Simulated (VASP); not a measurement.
OSZICAR of a VASP run on PtTe2 (1T layered):

File OSZICAR:
```
       N       E                     dE             d eps       ncg     rms          rms(c)
DAV:   1     0.933670632939E+02    0.93367E+02   -0.80351E+03   968   0.997E+02
DAV:   2    -0.103630383111E+02   -0.10373E+03   -0.10185E+03  1254   0.195E+02
DAV:   3    -0.138486546806E+02   -0.34856E+01   -0.34579E+01  1135   0.394E+01
DAV:   4    -0.138944485926E+02   -0.45794E-01   -0.45790E-01  1368   0.488E+00
DAV:   5    -0.138949015514E+02   -0.45296E-03   -0.45296E-03  1199   0.370E-01    0.137E+01
DAV:   6    -0.136334608477E+02    0.26144E+00   -0.24392E+00   995   0.147E+01    0.953E+00
DAV:   7    -0.135247487787E+02    0.10871E+00   -0.63422E-01   981   0.806E+00    0.396E+00
DAV:   8    -0.134982110337E+02    0.26538E-01   -0.69119E-02  1044   0.241E+00    0.981E-01
DAV:   9    -0.134967584112E+02    0.14526E-02   -0.98375E-03  1114   0.909E-01    0.389E-01
DAV:  10    -0.134969075237E+02   -0.14911E-03   -0.12046E-03  1107   0.291E-01    0.874E-02
DAV:  11    -0.134968763200E+02    0.31204E-04   -0.15455E-04  1163   0.121E-01    0.330E-02
DAV:  12    -0.134968749281E+02    0.13919E-05   -0.17866E-05  1086   0.301E-02    0.283E-02
DAV:  13    -0.134968755799E+02   -0.65175E-06   -0.25910E-06  1076   0.109E-02
   1 F= -.13496876E+02 E0= -.13495901E+02  d E =-.292468E-02
```

**Question.** Which electronic solver shows in the log?

**Answer.** It is blocked Davidson (ALGO = Normal, or the opening steps of other solvers). The INCAR had ALGO = Normal.

**Question.** Can the final energy be trusted as converged?

**Answer.** The calculation finished and met its thresholds. It stopped with EDIFF = 1E-6, NELM = 100 (PBE GGA, plane waves, VASP's PBE PAW potentials (set 64)).

The compound is PtTe2 in the 1T layered structure. The cell was not relaxed at this level. The run is one of a series of settings (KGAMMA = .TRUE., KSPACING = 0.3, KPOINTS file removed against the base run), some of them coarse on purpose.
